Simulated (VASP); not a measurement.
Given:

```yaml
crystal:
  lattice:
    - [2.79754, 0.00000, 0.00000]
    - [0.00000, 2.79754, 0.00000]
    - [0.00000, 0.00000, 4.02398]
  atoms:
    - { symbol: Ti, position: [0.00000, 0.00000, 0.00000] }
    - { symbol: Al, position: [0.50000, 0.50000, 0.50000] }
```

Level of theory: PBEsol GGA, VASP's PBE PAW potentials (set 64) (plane waves; VASP). Settings: 480 eV cut-off, 16×16×12 Γ-centred mesh, first-order Methfessel-Paxton smearing of 0.10 eV, potentials Ti_sv Al.

Each row applies one change to this cell, which was relaxed at other settings and keeps the small stress of the first row; at a fixed cut-off the stress holds a Pulay part, so it need not integrate to ΔE exactly. Stress is in GPa, positive when the cell is compressed.

| change | ΔE (meV/atom) | σxx | σyy | σzz | largest shear component, with its sign (GPa) | largest force (eV/Å) |
|---|---|---|---|---|---|---|
| none | 0.0 | 0.11 | 0.11 | 0.38 | 0.00 | 0.000 |
| isotropic strain of +0.5 % | 0.9 | -1.65 | -1.65 | -1.38 | 0.00 | 0.000 |
| isotropic strain of -0.5 % | 1.8 | 1.99 | 1.99 | 2.26 | 0.00 | 0.000 |
| isotropic strain of +1.0 % | 4.3 | -3.30 | -3.30 | -3.03 | 0.00 | 0.000 |
| isotropic strain of -1.0 % | 6.4 | 3.98 | 3.98 | 4.25 | 0.00 | 0.000 |
| isotropic strain of +1.5 % | 10.2 | -4.85 | -4.85 | -4.58 | 0.00 | 0.000 |
| isotropic strain of -1.5 % | 13.9 | 6.10 | 6.10 | 6.38 | 0.00 | 0.000 |
| isotropic strain of +2.0 % | 18.5 | -6.30 | -6.30 | -6.03 | 0.00 | 0.000 |
| isotropic strain of -2.0 % | 24.4 | 8.35 | 8.35 | 8.65 | 0.00 | 0.000 |
| isotropic strain of +2.5 % | 29.0 | -7.66 | -7.66 | -7.38 | 0.00 | 0.000 |
| isotropic strain of -2.5 % | 38.1 | 10.74 | 10.74 | 11.05 | 0.00 | 0.000 |
| isotropic strain of +3.0 % | 41.7 | -8.93 | -8.93 | -8.64 | 0.00 | 0.000 |
| isotropic strain of -3.0 % | 55.1 | 13.28 | 13.28 | 13.60 | 0.00 | 0.000 |

Failed runs are left out, and for metals the shear rows, which the mesh's noise covers.

The compound is TiAl in the L1_0 structure. The electron count is odd and the run is not spin-polarised, which forces a metal.
